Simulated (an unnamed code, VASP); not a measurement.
# Cross-check of GaAs between VASP and the unnamed code, part 3 of 3

One calculation is typed for both programs; each brings its own data sets. How far apart do they land? The cell is taken from a series of runs on this material, whose earlier steps may have relaxed, scaled, displaced or heated it; both programs get it as it stands.

VASP 6.6.1 and the unnamed code.

So far: Set-up; the unnamed code: zone-centre phonons, PBEsol, pair 1; VASP: zone-centre phonons, PBEsol, pair 1; Comparison.

## Step 5: VASP: zone-centre phonons, PBEsol, pair 2

Level of this step: PBEsol; plane waves and PAW (Ga_d, As) (VASP).

Second derivatives magnify differences that forces hide, and they need a tight electronic threshold.

INCAR

```
SYSTEM = GaAs
PREC = Accurate
ENCUT = 500
EDIFF = 1E-08
NELM = 120
ISMEAR = 0
SIGMA = 0.01
LREAL = .FALSE.
ALGO = Normal
GGA = PS
NBANDS = 15
LORBIT = 11
LWAVE = .FALSE.
LCHARG = .FALSE.
ISIF = 2
IBRION = 8
LASPH = .TRUE.
GGA_COMPAT = .FALSE.
EFERMI = MIDGAP
NELMDL = -8
KPAR = 2
```

POSCAR

```
GaAs
1.0
    3.9909098697      0.0000000000      0.0000000000
   -1.9954549348      3.4907916247      0.0000000000
    0.0000000000      0.0000000000     24.9000000000
Ga As
1 1
Direct
    0.3338700925      0.6677401851      0.4126111325
    0.6661299074      0.3322598149      0.3906017189
```

KPOINTS

```
Automatic mesh
0
Gamma
9 9 1
0 0 0
```

Potentials, in the order of the species: Ga_d and As (PBE family, release 64).

Launch:

```console
$ mpirun -np 2 vasp_std
```

Numbers of over 12 decimals in the logs are rounded to 6 here.

The log of the run:

```text
[banner, memory and clock lines left out]
running    2 mpi-ranks, on    1 nodes
[...]
[... a notice as in an earlier step ...]

 LDA part: xc-table for (Slater+PW92), standard interpolation
 POSCAR, INCAR and KPOINTS ok, starting setup
[...]
entering main loop
       N       E                     dE             d eps       ncg     rms          rms(c)
DAV:   1     0.764732484718E+02    0.76473E+02   -0.68343E+03   902   0.827E+02
DAV:   2    -0.858701539526E+00   -0.77332E+02   -0.73673E+02   962   0.171E+02
DAV:   3    -0.814451670961E+01   -0.72858E+01   -0.72474E+01   905   0.546E+01
DAV:   4    -0.846854052792E+01   -0.32402E+00   -0.32366E+00  1118   0.126E+01
[...]
DAV:  27    -0.811563112838E+01   -0.36601E-07   -0.31141E-10   690   0.105E-04    0.176E-05
DAV:  28    -0.811563114740E+01   -0.19024E-07   -0.52871E-11   690   0.580E-05    0.405E-06
DAV:  29    -0.811563114803E+01   -0.62755E-09    0.30819E-10   753   0.335E-05
   1 F= -.81156311E+01 E0= -.81156311E+01  d E =0.000000E+00
[...]
RMM:  10    -0.439592143675E-01   -0.39499E-07   -0.11899E-08  1585   0.236E-04    0.109E-05
RMM:  11    -0.439593127582E-01   -0.98391E-07   -0.25522E-10  1635   0.103E-04    0.422E-06
RMM:  12    -0.439593119916E-01    0.76663E-09   -0.12483E-09  1557   0.436E-05    0.184E-06
 first order change of Fermi-energy  -0.31701E-02
 force on displaced ion       2 direction 2 :  -0.000 -11.116  -0.034
 Linear response progress:
  Degree of freedom:   6/  6
       N       E                     dE             d eps       ncg     rms          rms(c)
RMM:   1    -0.628712374817E-01   -0.62871E-01    0.70184E-02  1562   0.111E+00
RMM:   2    -0.629740498403E-01   -0.10281E-03   -0.16887E-03  1348   0.262E-01    0.445E-02
RMM:   3    -0.629756331868E-01   -0.15833E-05   -0.22781E-04  1555   0.996E-02    0.239E-02
RMM:   4    -0.629796204861E-01   -0.39873E-05   -0.51845E-05  1579   0.460E-02    0.863E-03
[...]
RMM:  12    -0.629671553345E-01   -0.13876E-06   -0.23948E-08  1474   0.420E-04    0.370E-05
RMM:  13    -0.629671838912E-01   -0.28557E-07   -0.71029E-09  1510   0.201E-04    0.205E-05
RMM:  14    -0.629671739969E-01    0.98942E-08   -0.35746E-09  1523   0.123E-04    0.112E-05
 first order change of Fermi-energy  -0.11190E+01
 force on displaced ion       2 direction 3 :  -0.000  -0.030  -2.471
 Linear response finished
```

From OUTCAR (step 5):

```text
  Total       -0.1176321     -0.4230647      0.0015965     -0.0000000     -0.0001654     -0.0000000
  in kB       -0.5433021     -1.9539894      0.0073738     -0.0000000     -0.0007639     -0.0000000
  external PRESSURE =      -0.8299726 kB  Pullay stress =       0.0000000 kB

 POSITION                                       TOTAL-FORCE (eV/Angst)
 -----------------------------------------------------------------------------------
     -0.00000      2.33094     10.27402        -0.000000     -0.000292      0.008639
      1.99545      1.15985      9.72598         0.000000      0.000292     -0.008639
 -----------------------------------------------------------------------------------
    total drift:                                0.000001      0.000234      0.000548

[... 1 part as in an earlier step ...]

[... 1 further part left out ...]
```

## Step 6: unnamed code: zone-centre phonons, PBEsol, pair 2

The same cell, functional and mesh now go to the unnamed code, which takes its cutoff from its data sets.

The cell is taken from a series of runs on this material, whose earlier steps may have relaxed, scaled, displaced or heated it; both programs get it as it stands.

input.yaml

```yaml
crystal:
  lattice:
    - [3.9909098697, 0.0, 0.0]
    - [-1.9954549348, 3.4907916247, 0.0]
    - [0.0, 0.0, 24.9]
  atoms:
    - { symbol: Ga, position: [0.3338700925, 0.6677401851, 0.4126111325] }
    - { symbol: As, position: [0.6661299075, 0.3322598149, 0.3906017189] }
  periodic: [true, true, false]
kpoints:
  mp_grid: { grid: [9, 9, 1] }
hamiltonian:
  xc: pbesol
  pseudopotentials: { kind: paw, paw: { folder: soft_1 }, xc_functional: pbe }
scf:
  occupations: { method: fixed }
output:
  eigenvalues: true
phonons:
  method: dfpt
```

Launch:

```console
$ dft run input.yaml --threads 4 --pin off --max-ram 16384MiB --backend cpu --events-out ev --progress --plain --runs-dir out
```

The log of the run:

```text
[...]
Crystal: 2 atoms, lattice volume = 346.893 Å³
Basis set: ecut = 420 eV, 6823 PW (Γ), exchange–correlation on 54×54×360 points (8 copies of the dense FFT grid, shifted against one another)
Bands: 18, of which v1, the nominal top of the filled ones, is band 14 counted from 1 (13 counted from 0)
Symmetry: 2 space group operations
k-points: 25 of 81 (time reversal used)
[...]
k-point 2: bands = [... 10 lower, -16.0584, -8.8756, -6.8259, -6.0994, -2.6016, -1.6037 (-1.6037°), 0.0059, 0.3973]
  k-point 24: bands = [... 10 lower, -15.2842, -10.5503, -7.7108, -5.9967, -2.6770, -0.4015 (-0.4015°), 0.1274, 1.0728]
  ° read free of the cell's end (the report's vacuum.weakly_bound_levels)
[...]
ASR residual: 1.691e-4 → 0.000e0 eV/Å²; symmetrization residual: 1.367e-5 eV/Å²
  ASR residual per site (eV/Å²): 1.69e-4 1.06e-4
  Γ frequencies (cm⁻¹): 0.00 0.00 0.00 137.36 288.53 289.86
[...]
[key lines of the parts left out:]
SCF converged after 11 iterations
Free energy (F): -8555.892006 eV
Fermi energy:    -5.258232 eV
```

It took 30 s on 4 threads of Arm Neoverse V1, shared host; peak memory 1.1 GiB.

## Step 7: Side by side

What differs besides the data sets and the points named for the pairs above, as far as they apply: the data sets hold 28 valence electrons in the unnamed code (on its PAW soft_1 files) and 18 in VASP. Total energies have different zeros and are not compared.

Compared:

| quantity | unnamed code | VASP | difference |
| --- | --- | --- | --- |
| optical mode 1 (cm⁻¹) | 137.4 | 137.4 | -0.02 % |
| optical mode 2 (cm⁻¹) | 288.5 | 289.1 | -0.19 % |
| optical mode 3 (cm⁻¹) | 289.9 | 290.4 | -0.17 % |

Modes are paired by rising frequency, not by their patterns, so a pair may set unlike modes beside each other; they are those without the splitting of longitudinal modes. Where the cell holds vacuum, a pressure given here is an average over it and none of the material.

## Step 8: VASP: zone-centre phonons, PBEsol, pair 3

Second derivatives magnify differences that forces hide, and they need a tight electronic threshold.

INCAR is that of step 5.

POSCAR

```
GaAs
1.0
    4.0707280671      0.0000000000      0.0000000000
   -2.0353640335      3.4562293313      0.0000000000
    0.0000000000      0.0000000000     24.9000000000
Ga As
1 1
Direct
    0.3322619728      0.6645239456      0.4124035182
    0.6677380272      0.3354760544      0.3908093332
```

KPOINTS is that of step 5.

Launch:

```console
$ mpirun -np 2 vasp_std
```

The log of the run:

```text
[... set-up lines as in an earlier step ...]
 entering main loop
       N       E                     dE             d eps       ncg     rms          rms(c)
DAV:   1     0.752184888971E+02    0.75218E+02   -0.68919E+03   926   0.831E+02
DAV:   2    -0.693143829479E+00   -0.75912E+02   -0.72749E+02   949   0.169E+02
DAV:   3    -0.812720256010E+01   -0.74341E+01   -0.73943E+01   927   0.539E+01
DAV:   4    -0.845371435713E+01   -0.32651E+00   -0.32607E+00  1130   0.126E+01
[...]
DAV:  27    -0.810921866408E+01   -0.39998E-07   -0.27694E-10   711   0.886E-05    0.168E-05
DAV:  28    -0.810921867895E+01   -0.14869E-07    0.12782E-10   697   0.556E-05    0.483E-06
DAV:  29    -0.810921868210E+01   -0.31487E-08    0.27667E-10   683   0.385E-05
   1 F= -.81092187E+01 E0= -.81092187E+01  d E =0.000000E+00
 Linear response reoptimize wavefunctions to high precision
DAV:   1    -0.810921868437E+01   -0.22706E-08    0.33625E-10   732   0.217E-05
DAV:   2    -0.810921868434E+01    0.30923E-10    0.34271E-10   739   0.113E-05
 Linear response DOF=           6
 Linear response progress:
[...]
RMM:  10    -0.437971269345E-01   -0.25857E-07   -0.11156E-08  1607   0.223E-04    0.116E-05
RMM:  11    -0.437972149710E-01   -0.88036E-07   -0.55946E-10  1603   0.953E-05    0.456E-06
RMM:  12    -0.437972122615E-01    0.27095E-08   -0.13538E-09  1552   0.447E-05    0.317E-06
 first order change of Fermi-energy  -0.30825E-02
 force on displaced ion       2 direction 2 :  -0.000 -10.934   0.058
 Linear response progress:
  Degree of freedom:   6/  6
       N       E                     dE             d eps       ncg     rms          rms(c)
RMM:   1    -0.626549356174E-01   -0.62655E-01    0.70016E-02  1566   0.110E+00
RMM:   2    -0.627393240621E-01   -0.84388E-04   -0.17051E-03  1348   0.260E-01    0.439E-02
RMM:   3    -0.627405431776E-01   -0.12191E-05   -0.22585E-04  1557   0.984E-02    0.237E-02
RMM:   4    -0.627448050675E-01   -0.42619E-05   -0.52436E-05  1587   0.458E-02    0.853E-03
[...]
RMM:  10    -0.627313763149E-01    0.10271E-07   -0.99299E-08  1450   0.758E-04    0.116E-04
RMM:  11    -0.627324029419E-01   -0.10266E-05   -0.82310E-08  1501   0.795E-04    0.102E-04
RMM:  12    -0.627324094070E-01   -0.64652E-08   -0.17059E-08  1487   0.389E-04    0.337E-05
 first order change of Fermi-energy  -0.11414E+01
 force on displaced ion       2 direction 3 :   0.000   0.063  -2.392
 Linear response finished
```

From OUTCAR (step 8):

```text
  Total       -0.8680848     -0.2752901      0.0009022     -0.0000000     -0.0000075      0.0000000
  in kB       -3.9700754     -1.2590043      0.0041261     -0.0000000     -0.0000345      0.0000000
  external PRESSURE =      -1.7416512 kB  Pullay stress =       0.0000000 kB

 POSITION                                       TOTAL-FORCE (eV/Angst)
 -----------------------------------------------------------------------------------
      0.00000      2.29675     10.26885         0.000000      0.000154      0.008492
      2.03536      1.15948      9.73115        -0.000000     -0.000154     -0.008492
 -----------------------------------------------------------------------------------
    total drift:                                0.000001     -0.000415      0.001258

[... 1 part as in an earlier step ...]

[... 1 further part left out ...]
```

## Step 9: unnamed code: zone-centre phonons, PBEsol, pair 3

The same cell, functional and mesh now go to the unnamed code, which takes its cutoff from its data sets.

The cell is taken from a series of runs on this material, whose earlier steps may have relaxed, scaled, displaced or heated it; both programs get it as it stands.

input.yaml, the sections that differ from step 6:

```yaml
crystal:
  lattice:
    - [4.0707280671, 0.0, 0.0]
    - [-2.0353640335, 3.4562293313, 0.0]
    - [0.0, 0.0, 24.9]
  atoms:
    - { symbol: Ga, position: [0.3322619728, 0.6645239456, 0.4124035182] }
    - { symbol: As, position: [0.6677380272, 0.3354760544, 0.3908093332] }
  periodic: [true, true, false]
# kpoints, hamiltonian, scf, output, phonons: as in step 6
```

Launch:

```console
$ dft run input.yaml --threads 4 --pin off --max-ram 16384MiB --backend cpu --events-out ev --progress --plain --runs-dir out
```

The log of the run:

```text
[...]
Crystal: 2 atoms, lattice volume = 350.327 Å³
Basis set: ecut = 420 eV, 6871 PW (Γ), exchange–correlation on 60×60×360 points (8 copies of the dense FFT grid, shifted against one another)
Bands: 18, of which v1, the nominal top of the filled ones, is band 14 counted from 1 (13 counted from 0)
Symmetry: 2 space group operations
k-points: 25 of 81 (time reversal used)
[...]
k-point 2: bands = [... 10 lower, -16.0200, -8.8211, -6.7827, -6.2865, -2.8343, -1.6061 (-1.6061°), 0.0284, 0.4099]
  k-point 24: bands = [... 10 lower, -15.3163, -10.5635, -7.6830, -6.0104, -2.6850, -0.3011 (-0.3011°), 0.2032, 1.0956]
  ° read free of the cell's end (the report's vacuum.weakly_bound_levels)
[...]
ASR residual: 1.328e-4 → 0.000e0 eV/Å²; symmetrization residual: 1.692e-5 eV/Å²
  ASR residual per site (eV/Å²): 1.33e-4 1.08e-4
  Γ frequencies (cm⁻¹): 0.00 0.00 0.00 135.31 282.92 286.17
[...]
[key lines of the parts left out:]
SCF converged after 11 iterations
Free energy (F): -8555.885275 eV
Fermi energy:    -5.258973 eV
```

Wall time 30 s (4 threads of Arm Neoverse V1, shared host); peak memory 1.1 GiB.

## Step 10: Comparison

What differs besides the data sets and the points named for the pairs above, as far as they apply: the data sets hold 28 valence electrons in the unnamed code (on its PAW soft_1 files) and 18 in VASP. Total energies have different zeros and are not compared.

The two programs side by side:

| quantity | unnamed code | VASP | difference |
| --- | --- | --- | --- |
| optical mode 1 (cm⁻¹) | 135.3 | 135.0 | +0.24 % |
| optical mode 2 (cm⁻¹) | 282.9 | 283.5 | -0.22 % |
| optical mode 3 (cm⁻¹) | 286.2 | 286.8 | -0.20 % |

Modes are paired by rising frequency, not by their patterns, so a pair may set unlike modes beside each other; they are those without the splitting of longitudinal modes. Where the cell holds vacuum, a pressure given here is an average over it and none of the material.

## Step 11: Summary of results

* r.m.s. difference of the optical zone-centre modes, each program's sorted by frequency (zone-centre phonons, PBEsol, pair 1): 0.44 cm⁻¹
* r.m.s. difference of the optical zone-centre modes, each program's sorted by frequency (zone-centre phonons, PBEsol, pair 2): 0.43 cm⁻¹
* r.m.s. difference of the optical zone-centre modes, each program's sorted by frequency (zone-centre phonons, PBEsol, pair 3): 0.52 cm⁻¹

What this shows: The r.m.s. difference of the optical zone-centre modes, each program's sorted by frequency is 0.44 cm⁻¹ (zone-centre phonons, PBEsol, pair 1). The data sets hold unlike numbers of valence electrons (28 in the unnamed code and 18 in VASP), so part of the differences may come from the potentials. 2 further pairs of this series are not shown here. Such differences can come from data sets, numerical settings and the points named under the comparisons, not from the functional's error against experiment.

[Lines on the potential files, build, host, timing and source positions are cut from VASP's logs without a mark.]

[Logs are printed without paths, hosts, clocks, repeated set-up lines and the standing remarks that a program may print on its own settings, such as how far it seeks lower states.]

[Hosts, paths, dates, database ids (printed as entryN), source tags and the programs' standing remarks are cut or masked in the printed files.]

[VASP runs that did not converge can be left out without a line of their own.]
